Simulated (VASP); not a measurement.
# BeTe (R3m) in VASP: single point with r2SCAN

Aim: the single point of BeTe with r2SCAN.

All numbers are computed with VASP 6.6.1; they aren't measurements. Logs are shortened: lines on timing, memory, paths and dates and some standing lists are left out, and cuts for length are marked.

## Step 1: The structure

The structure is trigonal, space group R3m (No. 160). The conventional cell has a = 3.854 Å, b = 3.854 Å, c = 9.940 Å, α = 90.00°, β = 90.00°, γ = 120.00°. Around Be (site symmetry 3m) lie 4 Te at 2.39 to 2.44 Å. Around Te (site symmetry 3m) lie 4 Be at 2.39 to 2.44 Å.

The cell was built by a generator and needn't be a form met in nature.

## Step 2: Single point, r2SCAN

POSCAR reads:

```
BeTe
1.0
    3.8540000000      0.0000000000      0.0000000000
   -1.9270000000      3.3376619062      0.0000000000
    0.0000000000      0.0000000000      9.9395405983
Be Te
3 3
Direct
    0.0000000000      0.0000000000      0.0020930143
    0.3333333333      0.6666666667      0.3354263476
    0.6666666667      0.3333333333      0.6687596810
    0.0000000000      0.0000000000      0.2479069857
    0.3333333333      0.6666666667      0.5812403190
    0.6666666667      0.3333333333      0.9145736524
```

INCAR.step1 reads:

```
PREC     = Accurate       # precision mode
ENCUT    = 520            # plane-wave cutoff, eV
ISMEAR   = 0              # smearing method
SIGMA    = 0.01           # smearing width, eV
LREAL    = False          # projectors in reciprocal space
LASPH    = True           # aspherical terms in the spheres
NELM     = 60             # most SCF steps
NBANDS   = 21             # bands
GGA      = PE             # functional
ALGO     = Normal         # electronic algorithm
EDIFF    = 1E-4           # SCF threshold, eV
LWAVE    = True           # write WAVECAR
LCHARG   = False          # write CHGCAR
```

INCAR.step2 reads:

```
PREC     = Accurate       # precision mode
ENCUT    = 520            # plane-wave cutoff, eV
EDIFF    = 1E-7           # SCF threshold, eV
ISMEAR   = 0              # smearing method
SIGMA    = 0.01           # smearing width, eV
LREAL    = False          # projectors in reciprocal space
LASPH    = True           # aspherical terms in the spheres
NELM     = 60             # most SCF steps
ALGO     = Normal         # electronic algorithm
ISIF     = 2              # what is computed and relaxed
LWAVE    = False          # write WAVECAR
LCHARG   = False          # write CHGCAR
METAGGA  = R2SCAN         # meta-GGA
LMIXTAU  = True         
NBANDS   = 21             # bands
ISTART   = 1
```

KPOINTS reads:

```
regular mesh
0
Gamma
  8 8 4
```

Potentials or basis: VASP PAW PBE potentials, release 64 (Be, Te).

Run with:

```console
$ cat potpaw_PBE.64/Be/POTCAR potpaw_PBE.64/Te/POTCAR > POTCAR
$ cp INCAR.step1 INCAR
$ mpirun -np 1 vasp_std > vasp.out
$ cp INCAR.step2 INCAR
$ mpirun -np 1 vasp_std > vasp.out
```

OUTCAR:

```text
PREC = Accurate
   ENCUT = 520
   EDIFF = 1E-7
   ISMEAR = 0
   LREAL = False
   LASPH = True
   NELM = 60
   ISIF = 2
   METAGGA = R2SCAN
   ISTART = 1

 ion  position               nearest neighbor table
   1  0.000  0.000  0.002-   6 2.39   6 2.39   6 2.39   4 2.44
   2  0.333  0.667  0.335-   4 2.39   4 2.39   4 2.39   5 2.44
   3  0.667  0.333  0.669-   5 2.39   5 2.39   5 2.39   6 2.44
   4  0.000  0.000  0.248-   2 2.39   2 2.39   2 2.39   1 2.44
   5  0.333  0.667  0.581-   3 2.39   3 2.39   3 2.39   2 2.44
   6  0.667  0.333  0.915-   1 2.39   1 2.39   1 2.39   3 2.44

  LATTYP: Found a hexagonal cell.
 ALAT       =     3.8540000000
 C/A-ratio  =     2.5790193561

  Lattice vectors:

 A1 = (   3.8540000000,   0.0000000000,   0.0000000000)
 A2 = (  -1.9270000000,   3.3376619062,   0.0000000000)
 A3 = (   0.0000000000,   0.0000000000,   9.9395405983)

Analysis of symmetry for initial positions (statically):
=====================================================================
 Subroutine PRICEL returns following result:

  LATTYP: Found a trigonal (rhomboedric) cell.
 ALAT       =     3.9910234733
 COS(alpha) =     0.5337435414

  Lattice vectors:

 A1 = (   1.9269999998,  -1.1125539686,   3.3131801991)
 A2 = (  -0.0000000002,   2.2251079376,   3.3131801991)
 A3 = (  -1.9269999996,  -1.1125539690,   3.3131802001)

   3 primitive cells build up your supercell.

 Routine SETGRP: Setting up the symmetry group for a
 hexagonal supercell.

 Subroutine GETGRP returns: Found  6 space group operations
 (whereof  6 operations were pure point group operations)
 out of a pool of 24 trial point group operations.

The static configuration has the point symmetry C_3v.

Analysis of symmetry for dynamics (positions and initial velocities):
=====================================================================
 Subroutine PRICEL returns following result:

  LATTYP: Found a trigonal (rhomboedric) cell.
 ALAT       =     3.9910234733
 COS(alpha) =     0.5337435414

  Lattice vectors:

 A1 = (   1.9269999998,  -1.1125539686,   3.3131801991)
 A2 = (  -0.0000000002,   2.2251079376,   3.3131801991)
 A3 = (  -1.9269999996,  -1.1125539690,   3.3131802001)

   3 primitive cells build up your supercell.

 Routine SETGRP: Setting up the symmetry group for a
 hexagonal supercell.

 Subroutine GETGRP returns: Found  6 space group operations
 (whereof  6 operations were pure point group operations)
 out of a pool of 24 trial point group operations.

The dynamic configuration has the point symmetry C_3v.

 Subroutine INISYM returns: Found  6 space group operations
 (whereof  6 operations are pure point group operations),
 and found     3 'primitive' translations

----------------------------------------------------------------------------------------

                                     Primitive cell

  volume of cell :      42.6186

  direct lattice vectors                    reciprocal lattice vectors
     1.927000000 -1.112553969  3.313180199     0.259470680 -0.149805467  0.100608272
    -0.000000000  2.225107938  3.313180199     0.000000000  0.299610934  0.100608272
    -1.927000000 -1.112553969  3.313180200    -0.259470680 -0.149805467  0.100608272

  length of vectors
     3.991023473  3.991023473  3.991023474     0.316051793  0.316051793  0.316051793

  position of ions in fractional coordinates (direct lattice)
     0.002093014  0.002093014  0.002093014
     0.247906986  0.247906986  0.247906986

  ion indices of the primitive-cell ions
   primitive index   ion index
                 1           1
                 2           4

----------------------------------------------------------------------------------------

 KPOINTS: regular mesh

Automatic generation of k-mesh.
 Grid dimensions read from file:
 generate k-points for:    8    8    4

 Generating k-lattice:

  Cartesian coordinates                     Fractional coordinates (reciprocal lattice)
     0.032433835  0.018725683  0.000000000     0.125000000  0.000000000  0.000000000
     0.000000000  0.037451367  0.000000000     0.000000000  0.125000000  0.000000000
     0.000000000  0.000000000  0.025152068     0.000000000  0.000000000  0.250000000

  Length of vectors
     0.037451367  0.037451367  0.025152068

  Shift w.r.t. Gamma in fractional coordinates (k-lattice)
     0.000000000  0.000000000  0.000000000

 Subroutine IBZKPT returns following result:
 ===========================================

 Found     35 irreducible k-points:

 Following reciprocal coordinates:
            Coordinates               Weight
  0.000000  0.000000  0.000000      1.000000
  0.125000  0.000000  0.000000      6.000000
  0.250000  0.000000  0.000000      6.000000
  0.375000  0.000000  0.000000      6.000000
  0.500000  0.000000  0.000000      3.000000
  0.125000  0.125000  0.000000      6.000000
[... 16 lines left out ...]
 -0.125000  0.500000  0.250000     12.000000
  0.250000  0.250000  0.250000     12.000000
 [... further k-points ...]
   k-points           NKPTS =     35   k-points in BZ     NKDIM =     35   number of bands    NBANDS=     21
   number of dos      NEDOS =    301   number of ions     NIONS =      6
   total plane-waves  NPLWV =  72000
   dimension x,y,z NGX =    30 NGY =   30 NGZ =   80
   dimension x,y,z NGXF=    60 NGYF=   60 NGZF=  160
   ions per type =               3   3
   NGX,Y,Z   is equivalent  to a cutoff of  12.94, 12.94, 13.38 a.u.
   NGXF,Y,Z  is equivalent  to a cutoff of  25.88, 25.88, 26.76 a.u.
 SYSTEM =  unknown system
   PREC   = accura    normal or accurate (medium, high low for compatibility)
   ISTART =      1    job   : 0-new  1-cont  2-samecut
   ICHARG =      0    charge: 1-file 2-atom 10-const
   ISPIN  =      1    spin polarized calculation?
   LNONCOLLINEAR =      F non collinear calculations
   LSORBIT =      F    spin-orbit coupling
   LASPH  =      T    aspherical Exc in radial PAW
   ENCUT  =  520.0 eV  38.22 Ry    6.18 a.u.   7.17  7.17 18.48*2*pi/ulx,y,z
   NELM   =     60;   NELMIN=  2; NELMDL=  0     # of ELM steps
   EDIFF  = 0.1E-06   stopping-criterion for ELM
   LREAL  =      F    real-space projection
   EDIFFG = 0.1E-05   stopping-criterion for IOM
   NSW    =      0    number of steps for IOM
   IBRION =     -1    ionic relax: 0-MD 1-quasi-New 2-CG
   NFREE  =      0    steps in history (QN), initial steepest desc. (CG)
   ISIF   =      2    stress and relaxation
   ISYM   =      2    0-nonsym 1-usesym 2-fastsym
   POTIM  = 0.5000    time-step for ionic-motion
   TEBEG  =    0.0;   TEEND  =   0.0 temperature during run
   PSTRESS=    0.0 pullay stress
   NELECT =      24.0000    total number of electrons
   NUPDOWN=      -1.0000    fix difference up-down
   EMIN   =  10.00;   EMAX   =-10.00  energy-range for DOS
   EFERMI =   0.00;   METHOD = LEGACY
   ISMEAR =     0;   SIGMA  =   0.01  broadening in eV -4-tet -1-fermi 0-gaus
   EFERMI_NEDOS =   21; number of points for ismear=-14 and -15
   IALGO  =     38    algorithm
   IMIX   =      4    mixing-type and parameters
     AMIX     =   0.40;   BMIX     =  1.00
     AMIX_MAG =   1.60;   BMIX_MAG =  1.00
  volume/ion in A,a.u.               =      21.31       143.80
  Fermi-wavevector in a.u.,A,eV,Ry     =   0.937357  1.771348 11.954603  0.878639
  Thomas-Fermi vector in A             =   2.064460
   LORBIT       =      0    0 simple, 1 ext, 2 COOP (PROOUT), +10 PAW based schemes
   METAGGA = R2SCAN    functional components
   LHFCALC =     F    Hartree Fock is set to
   AEXX    =    0.0000 exact exchange contribution
   IVDW    =     0    specifies the selected vdW correction
   LEPSILON=     F    determine dielectric tensor
   LRPA    =     F    only Hartree local field effects (RPA)
 non-spin polarized calculation
 Gauss-broadening in eV      SIGMA  =   0.01
  energy-cutoff  :      520.00
  volume of cell :      127.86
 maximum number of plane-waves:      3465
 NGX is ok and might be reduce to    30
   NGX = 15   NGY = 15   NGZ = 37

 number of electron      23.9999999 magnetization

 Free energy of the ion-electron system (eV)
  ---------------------------------------------------
  ext. energy  EPLUGINS =         0.00000000
  ---------------------------------------------------
  free energy    TOTEN  =       -91.86655765 eV

  energy without entropy =      -91.86655765  energy(sigma->0) =      -91.86655765

 E-fermi :   5.7481     XC(G=0):  -9.6771

 val. band max:        5.6608483928   @ k =   0.0000   0.0000   0.0000
 cond. band min:       7.6176855524   @ k =   0.5000   0.0000   0.0000
 fundamental gap:      1.9568371596
 Fermi energy:         5.7481187577

 k-point     1 :       0.0000    0.0000    0.0000
  band No.  band energies     occupation
      1      -7.6419      2.00000
      2      -6.7220      2.00000
      3      -6.7220      2.00000
      4       0.4770      2.00000
      5       0.4770      2.00000
      6       4.7503      2.00000
[... 13 lines left out ...]
     20      10.6839      0.00000
     21      10.6839      0.00000

 k-point     2 :       0.1250    0.0000    0.0000
  band No.  band energies     occupation
      1      -7.4836      2.00000
      2      -6.5865      2.00000
      3      -6.5833      2.00000
      4       0.5910      2.00000
      5       0.5998      2.00000
      6       3.5211      2.00000
[... 13 lines left out ...]
     20      11.1636      0.00000
     21      11.6119      0.00000

 k-point     3 :       0.2500    0.0000    0.0000
  band No.  band energies     occupation
      1      -7.0355      2.00000
      2      -6.2334      2.00000
      3      -6.2014      2.00000
      4       0.7585      2.00000
      5       0.7709      2.00000
      6       1.9640      2.00000
[... 13 lines left out ...]
     20      12.2989      0.00000
     21      12.3645      0.00000

 k-point     4 :       0.3750    0.0000    0.0000
  band No.  band energies     occupation
      1      -6.4083      2.00000
      2      -5.8685      2.00000
      3      -5.7222      2.00000
      4       0.0082      2.00000
      5       0.2992      2.00000
      6       0.6874      2.00000
[... 13 lines left out ...]
     20      11.8048      0.00000
     21      12.0274      0.00000

 k-point     5 :       0.5000    0.0000    0.0000
  band No.  band energies     occupation
      1      -5.8907      2.00000
      2      -5.8907      2.00000
      3      -5.4772      2.00000
      4      -0.2373      2.00000
      5      -0.2373      2.00000
      6      -0.1319      2.00000
[... 13 lines left out ...]
     20      11.6614      0.00000
     21      12.7164      0.00000
[... 382 lines left out ...]
     20      12.6020      0.00000
     21      13.1592      0.00000

 k-point    22 :       0.3750    0.1250    0.2500
  band No.  band energies     occupation
      1      -5.9502      2.00000
      2      -5.8802      2.00000
      3      -5.4571      2.00000
      4      -0.3129      2.00000
      5       0.0900      2.00000
      6       0.4922      2.00000
[... 13 lines left out ...]
     20      11.3727      0.00000
     21      13.4682      0.00000

 k-point    23 :      -0.1250    0.5000    0.2500
  band No.  band energies     occupation
      1      -6.0432      2.00000
      2      -5.6535      2.00000
      3      -5.5974      2.00000
      4      -0.1129      2.00000
      5       0.1206      2.00000
      6       0.2683      2.00000
[... 13 lines left out ...]
     20      11.8801      0.00000
     21      14.0286      0.00000

 k-point    24 :       0.2500    0.2500    0.2500
  band No.  band energies     occupation
      1      -6.0504      2.00000
      2      -5.7825      2.00000
      3      -5.4857      2.00000
      4       0.2383      2.00000
      5       0.3811      2.00000
      6       0.5846      2.00000
[... 13 lines left out ...]
     20      12.5016      0.00000
     21      12.5142      0.00000

 [... further k-points ...]

------------------------ aborting loop because EDIFF is reached ----------------------------------------

  FORCE on cell =-STRESS in cart. coord.  units (eV):
  Direction    XX          YY          ZZ          XY          YZ          ZX
  --------------------------------------------------------------------------------------
  -------------------------------------------------------------------------------------
  Total        5.0915117      5.0915117      0.1774198      0.0000000      0.0000000      0.0000000
  in kB       63.8023919     63.8023919      2.2232705      0.0000000      0.0000000      0.0000000
  external PRESSURE =      43.2760181 kB  Pullay stress =       0.0000000 kB

 VOLUME and BASIS-vectors are now :
 -----------------------------------------------------------------------------
  energy-cutoff  :      520.00
  volume of cell :      127.86
      direct lattice vectors                 reciprocal lattice vectors
     3.854000000  0.000000000  0.000000000     0.259470680  0.149805467  0.000000000
    -1.927000000  3.337661906  0.000000000     0.000000000  0.299610934  0.000000000
     0.000000000  0.000000000  9.939540598     0.000000000  0.000000000  0.100608272

 POSITION                                       TOTAL-FORCE (eV/Angst)
 -----------------------------------------------------------------------------------
      0.00000      0.00000      0.02080         0.000000      0.000000      0.005647
     -0.00000      2.22511      3.33398         0.000000      0.000000      0.005647
      1.92700      1.11255      6.64716         0.000000      0.000000      0.005647
      0.00000      0.00000      2.46408        -0.000000      0.000000     -0.005647
     -0.00000      2.22511      5.77726        -0.000000     -0.000000     -0.005647
      1.92700      1.11255      9.09044         0.000000      0.000000     -0.005647
 -----------------------------------------------------------------------------------
    total drift:                               -0.000000      0.000000     -0.000009

  FREE ENERGIE OF THE ION-ELECTRON SYSTEM (eV)
  ---------------------------------------------------
  free  energy   TOTEN  =       -91.8665576476 eV

  energy  without entropy=      -91.8665576476  energy(sigma->0) =      -91.86655765
```

Run time: 3.1 min. Hardware: 1 thread of Intel Xeon 6975P-C (Granite Rapids), shared host; peak memory 0.32 GiB.

Results:

```yaml
Free_energy: -91.8666 eV
Pressure: 4.3 GPa
Largest_force: 0.006 eV/Å
Band_gap_on_the_k_mesh: 1.96 eV
```

Forces in eV/Å, atoms in the order of the input:
```
Be   0.000  0.000  0.006
Be   0.000  0.000  0.006
Be   0.000  0.000  0.006
Te   0.000  0.000 -0.006
Te   0.000  0.000 -0.006
Te   0.000  0.000 -0.006
```

Caveat: the PAW data sets were made with another functional, which shifts forces and pressure a little; spin-orbit coupling is left out, which moves the levels of the heavy elements.
